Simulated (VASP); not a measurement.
Method: PBEsol GGA, VASP's PBE PAW potentials (set 64) (plane waves; VASP 6.6.1).

VASP ran on this input.

File KPOINTS:
```
Automatic
0
Gamma
5 7 7
0 0 0
```

INCAR:
```
! general
SYSTEM  = HgTe
PREC    = Accurate
ENCUT   = 400
LREAL   = .FALSE.   ! projection in real space or not
LASPH   = .TRUE.   ! aspherical one-centre terms

! electronic loop
EDIFF   = 1E-6
NELM    = 100   ! most electronic steps
ALGO    = Normal   ! blocked Davidson
LMAXMIX = 6

! smearing
ISMEAR  = 1   ! Methfessel-Paxton
SIGMA   = 0.1   ! width (eV)

! functional
GGA     = PS   ! PBEsol

! ions
ISIF    = 2   ! forces and stress, cell fixed

! output
LWAVE   = .TRUE.
LCHARG  = .FALSE.
LORBIT  = 11   ! lm-projected
```

File POSCAR:
```
HgTe
6.3719940
  1.0000000602   0.0000000000   0.0000000000
  0.0000000000   0.7235237280   0.0000000000
  0.0000000000   0.0000000000   0.7322332366
Hg Te
2 2
Cart
  0.0014362766   0.0000000000   0.0000000000
  0.5014363067   0.3617618640   0.3661166183
  0.2485637385   0.0000000000   0.3661166183
  0.7485637685   0.3617618640   0.0000000000
```

**KPOINTS_OPT**
```
k-points along high-symmetry lines
15
Line-mode
Reciprocal
  0.000000   0.000000   0.000000 ! GAMMA
  0.500000   0.500000   0.000000 ! S

  0.000000   0.000000   0.000000 ! GAMMA
  0.000000   0.000000   0.500000 ! Z

  0.000000   0.000000   0.000000 ! GAMMA
  0.500000   0.000000   0.000000 ! X

  0.000000   0.000000   0.000000 ! GAMMA
  0.000000   0.500000   0.000000 ! Y

  0.000000   0.000000   0.000000 ! GAMMA
  0.500000   0.000000   0.500000 ! U

  0.000000   0.000000   0.000000 ! GAMMA
  0.000000   0.500000   0.500000 ! T

  0.500000   0.500000   0.000000 ! S
  0.500000   0.500000   0.500000 ! R

  0.000000   0.000000   0.500000 ! Z
  0.500000   0.500000   0.500000 ! R
```

POTCAR, in this order: Hg Te (PBE.64 set). Program: vasp_std.

What VASP printed:

**OSZICAR**
```
       N       E                     dE             d eps       ncg     rms          rms(c)
DAV:   1     0.206484627577E+03    0.20648E+03   -0.13842E+04  2112   0.115E+03
DAV:   2     0.141329160352E+01   -0.20507E+03   -0.20014E+03  2340   0.288E+02
DAV:   3    -0.907222445973E+01   -0.10486E+02   -0.10428E+02  2520   0.663E+01
DAV:   4    -0.921082414726E+01   -0.13860E+00   -0.13859E+00  2664   0.702E+00
DAV:   5    -0.921213505125E+01   -0.13109E-02   -0.13109E-02  2544   0.701E-01    0.108E+01
DAV:   6    -0.876332127238E+01    0.44881E+00   -0.12486E+00  2268   0.131E+01    0.839E+00
DAV:   7    -0.875223883721E+01    0.11082E-01   -0.40574E-01  2238   0.381E+00    0.293E+00
DAV:   8    -0.874572158861E+01    0.65172E-02   -0.50821E-02  2304   0.240E+00    0.908E-01
DAV:   9    -0.874565808685E+01    0.63502E-04   -0.45213E-03  2370   0.717E-01    0.287E-01
DAV:  10    -0.874555427564E+01    0.10381E-03   -0.54931E-04  2426   0.231E-01    0.517E-02
DAV:  11    -0.874556591122E+01   -0.11636E-04   -0.23463E-04  2240   0.131E-01    0.524E-02
DAV:  12    -0.874556093209E+01    0.49791E-05   -0.20717E-05  2334   0.448E-02    0.381E-02
DAV:  13    -0.874555908067E+01    0.18514E-05   -0.16868E-05  2298   0.289E-02    0.221E-02
DAV:  14    -0.874555945850E+01   -0.37782E-06   -0.19279E-06  1826   0.958E-03
   1 F= -.87455595E+01 E0= -.87455710E+01  d E =0.346251E-04
       N       E                     dE             ncg
       N       E                     dE             ncg
       N       E                     dE             ncg
```

### OUTCAR
```
------------------------ aborting loop because EDIFF is reached ----------------------------------------
  FORCE on cell =-STRESS in cart. coord.  units (eV):
  Direction    XX          YY          ZZ          XY          YZ          ZX
  --------------------------------------------------------------------------------------
  Total        0.5265574      0.4001225     -0.0025305      0.0000000      0.0000000      0.0000000
  in kB        6.1549988      4.6770852     -0.0295790      0.0000000      0.0000000      0.0000000
  external PRESSURE =       3.6008350 kB  Pullay stress =       0.0000000 kB
  volume of cell :      137.07
      direct lattice vectors                 reciprocal lattice vectors
     6.371994383  0.000000000  0.000000000     0.156936736  0.000000000  0.000000000
     0.000000000  4.610288854  0.000000000     0.000000000  0.216906149  0.000000000
     0.000000000  0.000000000  4.665785790     0.000000000  0.000000000  0.214326170
 POSITION                                       TOTAL-FORCE (eV/Angst)
 -----------------------------------------------------------------------------------
      0.00915      0.00000      0.00000        -0.004122     -0.000000     -0.000000
      3.19515      2.30514      2.33289        -0.004122     -0.000000     -0.000000
      1.58385      0.00000      2.33289         0.004122     -0.000000      0.000000
      4.76984      2.30514      0.00000         0.004122      0.000000      0.000000
 -----------------------------------------------------------------------------------
    total drift:                               -0.000613      0.000000      0.000001
  FREE ENERGIE OF THE ION-ELECTRON SYSTEM (eV)
  ---------------------------------------------------
  free  energy   TOTEN  =        -8.7455594585 eV

  energy  without entropy=       -8.7455940836  energy(sigma->0) =       -8.74557100

 total charge

# of ion       s       p       d       tot
------------------------------------------
    1        0.750   0.411   9.349  10.509
    2        0.750   0.411   9.349  10.509
    3        1.371   1.959   0.032   3.362
    4        1.371   1.959   0.032   3.362
--------------------------------------------------
tot          4.242   4.739  18.762  27.743
```
(Selected blocks of OUTCAR.)

The compound is HgTe in the zinc blende structure. This is a periodic bulk cell without vacuum, strained as a (110) film would be: about -2 % along the first axis (the cubic [001] direction) and about 0 % along the second, with the third axis, normal to the film, nearly free of stress. Spin-orbit coupling is left out.
